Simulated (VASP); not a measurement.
# Cu5BN in VASP: further runs

The runs below take Cu5BN through relaxation of the atoms, with PBE+D3(BJ), rev-vdW-DF2, PBE+TS, optB86b-vdW.

All numbers are computed with VASP 6.6.1; they aren't measurements. Logs are shortened: lines on timing, memory, paths and dates and some standing lists are left out, and cuts for length are marked.

## (1) Starting point

The cell holds a slab with vacuum, 7 atoms: a = 2.504 Å, b = 2.504 Å, c = 30.000 Å, α = 90.00°, β = 90.00°, γ = 60.00°.

## (2) Relaxation of the atoms, PBE+D3(BJ)

The input, INCAR:

```
SYSTEM = Cu5BN
PREC = Accurate
ENCUT = 450
EDIFF = 1E-6
ISMEAR = 0
SIGMA = 0.1
LREAL = .FALSE.
LASPH = .TRUE.
NELM = 80
ALGO = Normal
ISIF = 2
LWAVE = .FALSE.
LCHARG = .FALSE.
GGA = PE
IVDW = 12
IBRION = 2
NSW = 60
EDIFFG = -0.01
```

The input, KPOINTS:

```
regular mesh
0
G
  14 14 1
  0 0 0
```

The input, POSCAR:

```
Cu5BN
1.0
    2.5040000000      0.0000000000      0.0000000000
    1.2520000000      2.1685276111      0.0000000000
    0.0000000000      0.0000000000     30.0000000000
Cu N B
5 1 1
Direct
    0.6666666667      0.6666666667      0.1333333333
    0.3333333333      0.3333333333      0.2029040408
    0.0000000000      0.0000000000      0.2724747482
    0.6666666667      0.6666666667      0.3420454556
    0.3333333333      0.3333333333      0.4116161631
    0.3333333333      0.3333333333      0.5182828297
    0.0000000000      0.0000000000      0.5182828297
```

Potentials or basis: VASP PAW PBE potentials, release 64 (Cu, N, B).

Launch:

```console
$ cat potpaw_PBE.64/Cu/POTCAR potpaw_PBE.64/N/POTCAR potpaw_PBE.64/B/POTCAR > POTCAR
$ mpirun -np 1 vasp_std > vasp.out
```

OUTCAR:

```text
SYSTEM = Cu5BN
   PREC = Accurate
   ENCUT = 450
   EDIFF = 1E-6
   ISMEAR = 0
   LREAL = .FALSE.
   LASPH = .TRUE.
   NELM = 80
   ISIF = 2
   GGA = PE
   IVDW = 12
   IBRION = 2
   NSW = 60
   EDIFFG = -0.01
 IVDW          = 12

 ion  position               nearest neighbor table
   1  0.667  0.667  0.133-   2 2.54   2 2.54   2 2.54
   2  0.333  0.333  0.203-   3 2.54   3 2.54   3 2.54   1 2.54   1 2.54   1 2.54
   3  0.000  0.000  0.272-   2 2.54   4 2.54   2 2.54   4 2.54   2 2.54   4 2.54
   4  0.667  0.667  0.342-   3 2.54   3 2.54   3 2.54   5 2.54   5 2.54   5 2.54
   5  0.333  0.333  0.412-   4 2.54   4 2.54   4 2.54
   6  0.333  0.333  0.518-   7 1.45   7 1.45   7 1.45
   7  0.000  0.000  0.518-   6 1.45   6 1.45   6 1.45

  LATTYP: Found a hexagonal cell.
 ALAT       =     2.5040000000
 C/A-ratio  =    11.9808306708

  Lattice vectors:

 A1 = (  -1.2520000000,  -2.1685276111,   0.0000000000)
 A2 = (   2.5040000000,   0.0000000000,   0.0000000000)
 A3 = (   0.0000000000,   0.0000000000,  30.0000000000)

Analysis of symmetry for initial positions (statically):
=====================================================================
 Subroutine PRICEL returns:
 Original cell was already a primitive cell.

 Routine SETGRP: Setting up the symmetry group for a
 hexagonal supercell.

 Subroutine GETGRP returns: Found  6 space group operations
 (whereof  6 operations were pure point group operations)
 out of a pool of 24 trial point group operations.

The static configuration has the point symmetry C_3v.

Analysis of symmetry for dynamics (positions and initial velocities):
=====================================================================
 Subroutine PRICEL returns:
 Original cell was already a primitive cell.

 Routine SETGRP: Setting up the symmetry group for a
 hexagonal supercell.

 Subroutine GETGRP returns: Found  6 space group operations
 (whereof  6 operations were pure point group operations)
 out of a pool of 24 trial point group operations.

The dynamic configuration has the point symmetry C_3v.

 Subroutine INISYM returns: Found  6 space group operations
 (whereof  6 operations are pure point group operations),
 and found     1 'primitive' translations

----------------------------------------------------------------------------------------

                                     Primitive cell

  volume of cell :     162.8998

  direct lattice vectors                    reciprocal lattice vectors
     2.504000000  0.000000000  0.000000000     0.399361022 -0.230571194  0.000000000
     1.252000000  2.168527611  0.000000000     0.000000000  0.461142388  0.000000000
     0.000000000  0.000000000 30.000000000     0.000000000  0.000000000  0.033333333

  length of vectors
     2.504000000  2.504000000 30.000000000     0.461142388  0.461142388  0.033333333

  position of ions in fractional coordinates (direct lattice)
     0.666666667  0.666666667  0.133333333
     0.333333333  0.333333333  0.202904041
     0.000000000  0.000000000  0.272474748
     0.666666667  0.666666667  0.342045456
     0.333333333  0.333333333  0.411616163
     0.333333333  0.333333333  0.518282830
     0.000000000  0.000000000  0.518282830

  ion indices of the primitive-cell ions
   primitive index   ion index
                 1           1
                 2           2
                 3           3
                 4           4
                 5           5
                 6           6
                 7           7

----------------------------------------------------------------------------------------

 KPOINTS: regular mesh

Automatic generation of k-mesh.
 Grid dimensions read from file:
 generate k-points for:   14   14    1

 Generating k-lattice:

  Cartesian coordinates                     Fractional coordinates (reciprocal lattice)
     0.028525787 -0.016469371  0.000000000     0.071428571  0.000000000  0.000000000
     0.000000000  0.032938742  0.000000000     0.000000000  0.071428571  0.000000000
     0.000000000  0.000000000  0.033333333     0.000000000  0.000000000  1.000000000

  Length of vectors
     0.032938742  0.032938742  0.033333333

  Shift w.r.t. Gamma in fractional coordinates (k-lattice)
     0.000000000  0.000000000  0.000000000

 Subroutine IBZKPT returns following result:
 ===========================================

 Found     24 irreducible k-points:

 Following reciprocal coordinates:
            Coordinates               Weight
  0.000000  0.000000  0.000000      1.000000
  0.071429 -0.000000  0.000000      6.000000
  0.142857 -0.000000  0.000000      6.000000
  0.214286 -0.000000  0.000000      6.000000
  0.285714 -0.000000  0.000000      6.000000
  0.357143 -0.000000  0.000000      6.000000
[... 16 lines left out ...]
 -0.428571  0.285714  0.000000      6.000000
 -0.357143  0.285714  0.000000      6.000000
   k-points           NKPTS =     24   k-points in BZ     NKDIM =     24   number of bands    NBANDS=     37
   number of dos      NEDOS =    301   number of ions     NIONS =      7
   total plane-waves  NPLWV =  68040
   dimension x,y,z NGX =    18 NGY =   18 NGZ =  210
   dimension x,y,z NGXF=    36 NGYF=   36 NGZF=  420
   ions per type =               5   1   1
   NGX,Y,Z   is equivalent  to a cutoff of  11.95, 11.95, 11.64 a.u.
   NGXF,Y,Z  is equivalent  to a cutoff of  23.90, 23.90, 23.27 a.u.
 SYSTEM =  Cu5BN
   PREC   = accura    normal or accurate (medium, high low for compatibility)
   ISTART =      0    job   : 0-new  1-cont  2-samecut
   ICHARG =      2    charge: 1-file 2-atom 10-const
   ISPIN  =      1    spin polarized calculation?
   LNONCOLLINEAR =      F non collinear calculations
   LSORBIT =      F    spin-orbit coupling
   LASPH  =      T    aspherical Exc in radial PAW
   ENCUT  =  450.0 eV  33.07 Ry    5.75 a.u.   4.33  4.33 51.89*2*pi/ulx,y,z
   NELM   =     80;   NELMIN=  2; NELMDL= -5     # of ELM steps
   EDIFF  = 0.1E-05   stopping-criterion for ELM
   LREAL  =      F    real-space projection
   EDIFFG = -.1E-01   stopping-criterion for IOM
   NSW    =     60    number of steps for IOM
   IBRION =      2    ionic relax: 0-MD 1-quasi-New 2-CG
   NFREE  =      1    steps in history (QN), initial steepest desc. (CG)
   ISIF   =      2    stress and relaxation
   ISYM   =      2    0-nonsym 1-usesym 2-fastsym
   POTIM  = 0.5000    time-step for ionic-motion
   TEBEG  =    0.0;   TEEND  =   0.0 temperature during run
   PSTRESS=    0.0 pullay stress
   NELECT =      63.0000    total number of electrons
   NUPDOWN=      -1.0000    fix difference up-down
   EMIN   =  10.00;   EMAX   =-10.00  energy-range for DOS
   EFERMI =   0.00;   METHOD = LEGACY
   ISMEAR =     0;   SIGMA  =   0.10  broadening in eV -4-tet -1-fermi 0-gaus
   EFERMI_NEDOS =   21; number of points for ismear=-14 and -15
   IALGO  =     38    algorithm
   IMIX   =      4    mixing-type and parameters
     AMIX     =   0.40;   BMIX     =  1.00
     AMIX_MAG =   1.60;   BMIX_MAG =  1.00
  volume/ion in A,a.u.               =      23.27       157.04
  Fermi-wavevector in a.u.,A,eV,Ry     =   1.192747  2.253964 19.356251  1.422644
  Thomas-Fermi vector in A             =   2.328777
   LORBIT       =      0    0 simple, 1 ext, 2 COOP (PROOUT), +10 PAW based schemes
   GGA     = PE    functional components
   LHFCALC =     F    Hartree Fock is set to
   AEXX    =    0.0000 exact exchange contribution
   IVDW    =    12    specifies the selected vdW correction
   LEPSILON=     F    determine dielectric tensor
   LRPA    =     F    only Hartree local field effects (RPA)
 conjugate gradient relaxation of ions
 non-spin polarized calculation
 Gauss-broadening in eV      SIGMA  =   0.10
  energy-cutoff  :      450.00
  volume of cell :      162.90
 maximum number of plane-waves:      3625
 NGX is ok and might be reduce to    18
   NGX =  9   NGY =  9   NGZ =103

--------------------------------------- Ionic step        1  -------------------------------------------

 number of electron      62.9999940 magnetization

 Free energy of the ion-electron system (eV)
  ---------------------------------------------------
  ext. energy  EPLUGINS =         0.00000000
  ---------------------------------------------------
  free energy    TOTEN  =       -35.25645554 eV

  energy without entropy =      -35.24946262  energy(sigma->0) =      -35.25295908

------------------------ aborting loop because EDIFF is reached ----------------------------------------

 Edisp (eV)   -2.74879

 E8    (eV) :    -1.1731

  FORCE on cell =-STRESS in cart. coord.  units (eV):
  Direction    XX          YY          ZZ          XY          YZ          ZX
  --------------------------------------------------------------------------------------
  -------------------------------------------------------------------------------------
  Total      -0.21343    -0.21343    -1.30870    -0.00000     0.00000    -0.00000
  in kB      -2.09916    -2.09916   -12.87155    -0.00000     0.00000    -0.00000
  external pressure =       -5.69 kB  Pullay stress =        0.00 kB
[... 112 lines left out ...]
  FREE ENERGIE OF THE ION-ELECTRON SYSTEM (eV)
  ---------------------------------------------------
  free  energy   TOTEN  =       -38.0062787977 eV

  energy  without entropy=      -37.9993849799  energy(sigma->0) =      -38.00283189

[... ionic steps 4 to 30 ...]

--------------------------------------- Ionic step       31  -------------------------------------------

 number of electron      62.9999918 magnetization

------------------------ aborting loop because EDIFF is reached ----------------------------------------

 Edisp (eV)   -2.79110

 E8    (eV) :    -1.1911
[... 79 lines left out ...]
  energy  without entropy=      -38.0088554540  energy(sigma->0) =      -38.01125461

--------------------------------------- Ionic step       33  -------------------------------------------

 number of electron      62.9999918 magnetization

 Free energy of the ion-electron system (eV)
  ---------------------------------------------------
  ext. energy  EPLUGINS =         0.00000000
  ---------------------------------------------------
  free energy    TOTEN  =       -35.22250076 eV

  energy without entropy =      -35.21770116  energy(sigma->0) =      -35.22010096

 E-fermi :   0.9764     XC(G=0):  -6.1486

 val. band max:        0.8727347649   @ k =   0.5000   0.2143   0.0000
 cond. band min:       1.0298278279   @ k =   0.1429  -0.0000   0.0000
 fundamental gap:      0.1570930630
 Fermi energy:         0.9763694621

 k-point     1 :       0.0000    0.0000    0.0000
  band No.  band energies     occupation
      1     -18.8762      2.00000
      2      -8.4285      2.00000
      3      -7.5765      2.00000
      4      -6.7611      2.00000
      5      -6.0213      2.00000
      6      -4.8630      2.00000
[... 987 lines left out ...]
  FREE ENERGIE OF THE ION-ELECTRON SYSTEM (eV)
  ---------------------------------------------------
  free  energy   TOTEN  =       -38.0136535678 eV

  energy  without entropy=      -38.0088539678  energy(sigma->0) =      -38.01125377

 reached required accuracy - stopping structural energy minimisation
```

Wall time 29 min (1 thread of Intel Xeon 6975P-C (Granite Rapids), shared host); peak memory 0.34 GiB.

Results:

| Quantity | Value |
| --- | --- |
| Free energy | -38.0137 eV |
| Energy gained by relaxing | 1.2 meV/atom |
| Ionic steps | 33 |
| Largest force after relaxing | 0.009 eV/Å |
| Band gap on the k mesh | none (metal or under the smearing width) |
| Dispersion energy per atom | -0.399 eV |

Forces in eV/Å, atoms in the order of the input:
```
Cu   0.000  0.000 -0.007
Cu   0.000  0.000  0.000
Cu   0.000  0.000 -0.009
Cu   0.000  0.000  0.008
Cu   0.000  0.000  0.003
N    0.000  0.000  0.006
B    0.000  0.000 -0.001
```

Step by step:
| step | energy change (eV) | largest force (eV/Å) | pressure (GPa) |
| --- | --- | --- | --- |
| 1 | 0.0000 | 0.1341 | -0.57 |
| 2 | -0.0010 | 0.0611 | -0.55 |
| 3 | -0.0010 | 0.0682 | -0.55 |
| 4 | -0.0016 | 0.0557 | -0.54 |
| 5 | -0.0022 | 0.0568 | -0.49 |
| 6 | -0.0025 | 0.0759 | -0.42 |
| 7 | -0.0025 | 0.0717 | -0.43 |
| 8 | -0.0031 | 0.0543 | -0.40 |
| 9 | -0.0039 | 0.0263 | -0.26 |
| 10 | -0.0040 | 0.0300 | -0.20 |
| 11 | -0.0041 | 0.0307 | -0.20 |
| 12 | -0.0044 | 0.0732 | -0.16 |
| 13 | -0.0045 | 0.0682 | -0.14 |
| 14 | -0.0047 | 0.0552 | -0.17 |
| 15 | -0.0051 | 0.0594 | -0.16 |
| 16 | -0.0055 | 0.0704 | -0.11 |
| 17 | -0.0054 | 0.1625 | -0.07 |
| 18 | -0.0057 | 0.1043 | -0.10 |
| 19 | -0.0058 | 0.0971 | -0.10 |
| 20 | -0.0062 | 0.0850 | -0.08 |
| 21 | -0.0067 | 0.0621 | -0.05 |
| 22 | -0.0071 | 0.0875 | -0.03 |
| 23 | -0.0075 | 0.0667 | -0.02 |
| 24 | -0.0079 | 0.0511 | -0.02 |
| 25 | -0.0081 | 0.0703 | 0.02 |
| 26 | -0.0081 | 0.0544 | 0.00 |
| 27 | -0.0083 | 0.0228 | -0.01 |
| 28 | -0.0083 | 0.0201 | -0.01 |
| 29 | -0.0084 | 0.0135 | 0.02 |
| 30 | -0.0084 | 0.0108 | 0.00 |
| 31 | -0.0084 | 0.0107 | 0.01 |
| 32 | -0.0084 | 0.0100 | -0.01 |
| 33 | -0.0084 | 0.0086 | -0.01 |

Final structure:
```cif
data_structure
_symmetry_space_group_name_H-M 'P 1'
_symmetry_Int_Tables_number 1
_cell_length_a 2.5040
_cell_length_b 2.5040
_cell_length_c 30.0000
_cell_angle_alpha 90.000
_cell_angle_beta 90.000
_cell_angle_gamma 60.000
_cell_volume 162.90
loop_
_atom_site_label
_atom_site_type_symbol
_atom_site_fract_x
_atom_site_fract_y
_atom_site_fract_z
_atom_site_occupancy
Cu1 Cu 0.66667 0.66667 0.13663 1
Cu2 Cu 0.33333 0.33333 0.20597 1
Cu3 Cu 0.00000 0.00000 0.27466 1
Cu4 Cu 0.66667 0.66667 0.34319 1
Cu5 Cu 0.33333 0.33333 0.41212 1
N1 N 0.33333 0.33333 0.51338 1
B1 B 0.00000 0.00000 0.51299 1
```

Caveat: the cutoff is under 1.25 times the usual one of these potentials, so pressure, stress and relaxed cells hold a basis-set (Pulay) error; the run has no spin polarisation. With open d or f shells a metallic result of PBE can be an artefact of self-interaction; +U or a hybrid may open a gap.

## (3) Relaxation of the atoms, rev-vdW-DF2

The input, INCAR:

```
SYSTEM = Cu5BN
PREC = Accurate ; ENCUT = 450
EDIFF = 1E-6 ; ISMEAR = 0
SIGMA = 0.1 ; LREAL = .FALSE.
LASPH = .TRUE. ; NELM = 60
ALGO = Fast ; ISIF = 2
LWAVE = .FALSE. ; LCHARG = .FALSE.
GGA = MK ; LUSE_VDW = .TRUE.
AGGAC = 0.0 ; PARAM1 = 0.1234
PARAM2 = 0.711357 ; ZAB_VDW = -1.8867
IBRION = 2 ; NSW = 40
EDIFFG = -0.005
```

KPOINTS is that of step 2.

POSCAR is that of step 2.

Potentials or basis: VASP PAW PBE potentials, release 64 (Cu, N, B).

Launch:

```console
$ cat potpaw_PBE.64/Cu/POTCAR potpaw_PBE.64/N/POTCAR potpaw_PBE.64/B/POTCAR > POTCAR
$ mpirun -np 1 vasp_std > vasp.out
```

Run time: 51 min. Hardware: 1 thread of Intel Xeon Platinum 8259CL at 2.50GHz (Skylake/Cascade Lake), shared host; peak memory 0.67 GiB.

It converged, with:

```
Free energy                  : -20.9244 eV
Energy gained by relaxing    : 0.1 meV/atom
Ionic steps                  : 22
Largest force after relaxing : 0.003 eV/Å
Band gap on the k mesh       : none (metal or under the smearing width)
```

Forces in eV/Å, atoms in the order of the input:
```
Cu   0.000  0.000 -0.003
Cu   0.000  0.000 -0.001
Cu   0.000  0.000 -0.001
Cu   0.000  0.000  0.000
Cu   0.000  0.000  0.003
N    0.000  0.000  0.001
B    0.000  0.000  0.000
```

Step by step:
```
step  energy change (eV)  largest force (eV/Å)  pressure (GPa)
   1              0.0000                0.0857            0.74
   2             -0.0003                0.0258            0.73
   3             -0.0003                0.0286            0.75
   4             -0.0004                0.0145            0.70
   5             -0.0004                0.0118            0.70
   6             -0.0004                0.0227            0.69
   7             -0.0004                0.0137            0.71
   8             -0.0004                0.0179            0.67
   9             -0.0005                0.0081            0.66
  10             -0.0005                0.0086            0.68
  11             -0.0005                0.0058            0.67
  12             -0.0005                0.0086            0.66
  13             -0.0005                0.0100            0.65
  14             -0.0005                0.0112            0.63
  15             -0.0005                0.0071            0.67
  16             -0.0005                0.0089            0.62
  17             -0.0005                0.0077            0.65
  18             -0.0005                0.0084            0.65
  19             -0.0005                0.0080            0.65
  20             -0.0005                0.0081            0.65
  21             -0.0005                0.0061            0.65
  22             -0.0005                0.0031            0.65
```

Final structure:
```
CELL_PARAMETERS angstrom
2.50400 0.00000 0.00000
1.25200 2.16853 0.00000
0.00000 0.00000 30.00000
ATOMIC_POSITIONS crystal
Cu 0.66667 0.66667 0.13300
Cu 0.33333 0.33333 0.20282
Cu 0.00000 0.00000 0.27254
Cu 0.66667 0.66667 0.34219
Cu 0.33333 0.33333 0.41188
N 0.33333 0.33333 0.51836
B 0.00000 0.00000 0.51815
```

Levels at points of the mesh, in eV from the Fermi level:
| k point | band 29 | band 30 | band 31 | band 32 | band 33 | band 34 | band 35 | band 36 |
| --- | --- | --- | --- | --- | --- | --- | --- | --- |
| (0.00, 0.00, 0.00) | -1.95 | -1.73 | -1.73 | -1.64 | -1.64 | -1.03 | -0.37 | 3.05 |
| (0.50, 0.00, 0.00) | -1.33 | -0.32 | 0.56 | 1.16 | 1.48 | 1.63 | 3.08 | 4.44 |

Caveat: the cutoff is under 1.25 times the usual one of these potentials, so pressure, stress and relaxed cells hold a basis-set (Pulay) error; the PAW data sets were made with another functional, which shifts forces and pressure a little; the run has no spin polarisation.

(Part 1 of 2 ends here.)
